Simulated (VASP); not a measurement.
```
CELL_PARAMETERS angstrom
      2.88913     0.00000     0.00000
      0.00000     2.88913     0.00000
      0.00000     0.00000     2.88913
ATOMIC_POSITIONS crystal
  Zn 0.50000 0.50000 0.50000
  Ni 0.00000 0.00000 0.00000
```

The base run (VASP): PBE GGA, plane waves, VASP's PBE PAW potentials (set 64). Run with 400 eV cut-off, 11×11×11 Γ-centred mesh, first-order Methfessel-Paxton smearing of 0.10 eV, potentials Zn Ni.

One setting is varied; ΔE counts from the base run. The base run took about 10 core-seconds. The timings are rough (shared machines, no repeats); factors under 2 mean little.

Pressures at a finite cut-off, here 400 eV, hold a Pulay part, which wasn't tested here.

| setting | cost over the base run | electronic steps | ΔE (meV/atom) | pressure (GPa) |
|---|---|---|---|---|
| PREC = Low | within a factor of 2 | 12 | -8.9 | 0.88 |
| PREC = Normal | within a factor of 2 | 12 | -0.3 | 0.12 |
| LASPH = .FALSE. | within a factor of 2 | 12 | 0.3 | 0.13 |
| PREC = Single | within a factor of 2 | 12 | -0.1 | 0.47 |
| base run | reference | 12 | 0.0 | 0.12 |
| ADDGRID = .TRUE. | within a factor of 2 | 12 | 0.0 | 0.12 |
| LREAL = Auto | within a factor of 2 | 12 | -0.2 | 0.14 |

Left out are runs that failed, have no time on record or changed the cell.

The structure comes from a computed database's ZnNi entry (Pm-3m); how it stands against other phases isn't given here. The cell was not relaxed at this level.
